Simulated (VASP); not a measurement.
Calculation: PBE GGA, VASP's PBE PAW potentials (set 64) (plane waves; VASP).

Input for VASP

**INCAR**
```
! general
SYSTEM  = GeF4
PREC    = Accurate
ENCUT   = 550   ! plane-wave cut-off (eV)
LREAL   = .FALSE.
LASPH   = .TRUE.   ! aspherical one-centre terms

! electronic loop
EDIFF   = 1E-6   ! SCF stop (eV)
NELM    = 100   ! most electronic steps
ALGO    = Normal   ! blocked Davidson
LMAXMIX = 4

! smearing
ISMEAR  = 0   ! Gaussian
SIGMA   = 0.05

! functional
GGA     = PE

! ions
ISIF    = 2   ! forces and stress, cell fixed

! output
LWAVE   = .FALSE.
LCHARG  = .FALSE.
```

### POSCAR
```
GeF4
1
   -2.6560000000     2.6560000000     2.6560000000
    2.6560000000    -2.6560000000     2.6560000000
    2.6560000000     2.6560000000    -2.6560000000
Ge F
1 4
Direct
  0.0000000000   0.0000000000   0.0000000000
  0.0000000000   0.6305800000   0.0000000000
  0.3694200000   0.3694200000   0.3694200000
  0.6305800000   0.0000000000   0.0000000000
  0.0000000000   0.0000000000   0.6305800000
```

KPOINTS:
```
Automatic mesh
0
Gamma
5 5 5
0 0 0
```

POTCAR, in this order: Ge_d F (PBE.64 set). Program: vasp_std.

**Question.** What will the output report for the number of irreducible k-points (NKPTS), number of bands (NBANDS), largest plane-wave count, number of space-group operations, FFT grid (NGX, NGY, NGZ)?

**Answer.** 
| Quantity | Value |
|---|---|
| number of irreducible k-points (NKPTS) | 10 |
| number of bands (NBANDS) | 25 |
| largest plane-wave count | 2214 |
| number of space-group operations | 24 |
| FFT grid (NGX, NGY, NGZ) | 36 × 36 × 36 |

The structure comes from a computed database's GeF4 entry (I-43m); how it stands against other phases isn't given here. The cell was not relaxed at this level. The run is one of a series of settings (ENCUT = 550 against the base run), some of them coarse on purpose.
